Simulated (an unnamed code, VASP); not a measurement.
Two plane-wave programs on SnTeS

```
Sn S Te
1.0
     3.58989    0.00000    0.00000
    -1.79495    3.10894    0.00000
     0.00000    0.00000   25.59162
Sn S Te
2 2 2
Direct
  0.00000 0.00000 0.27342
  0.33333 0.16667 0.57960
  0.33333 0.66667 0.33393
  0.66667 0.83333 0.64012
  0.33333 0.66667 0.17584
  0.66667 0.83333 0.48203
```

Alike in both runs: task single point; functional PBE; dispersion D3(BJ); k mesh 9 × 9 × 1; occupations gaussian, width 0.1 eV; no spin polarisation.

|  | VASP | unnamed code |
| --- | --- | --- |
| version | VASP 6.6.1 | unnamed code |
| potentials or method | VASP PAW PBE potentials, release 64 (Sn_d, S, Te) | scalar-relativistic, plane waves, PAW |
| plane-wave cutoff (eV) | 520 | 420 |
| valence electrons in the cell | 52 | 72 |

VASP gave:

| Quantity | Value |
| --- | --- |
| gap on the k mesh at the Fermi level (eV) | none |
| rms of the force components (eV/Å) | 0.047 |
| work function, face that differs most (eV) | 5.39 |

Which values does the unnamed code return?

gap on the k mesh at the Fermi level (eV): none; rms of the force components (eV/Å): 0.049; work function, face that differs most (eV): 5.54.

A gap of «none» marks a metal or a gap that the smearing closes. The functional is the same, so the differences come from potentials, cutoffs and numerics. The two sets of potentials don't hold the same shells in valence.

The runs have no spin-orbit coupling, so splittings on Te are missing.

Time and hardware:

|  | VASP | unnamed code |
| --- | --- | --- |
| wall time | not given | 27 s |
| run on | 1 core | 1 thread |
| processor | AMD EPYC 9R45 (Zen 5) | Arm Neoverse V1 |
| launch command | `mpirun -np 1 vasp_std > vasp.out` | `dft run input.yaml --threads 1 --pin off --max-ram 3072MiB --backend cpu --events-out ev --progress --plain --runs-dir out` |

Each run was timed once on a shared host, so it is rough. A time includes anything else that the run computed. The unnamed code was a development build. These times show the scale of the cost.
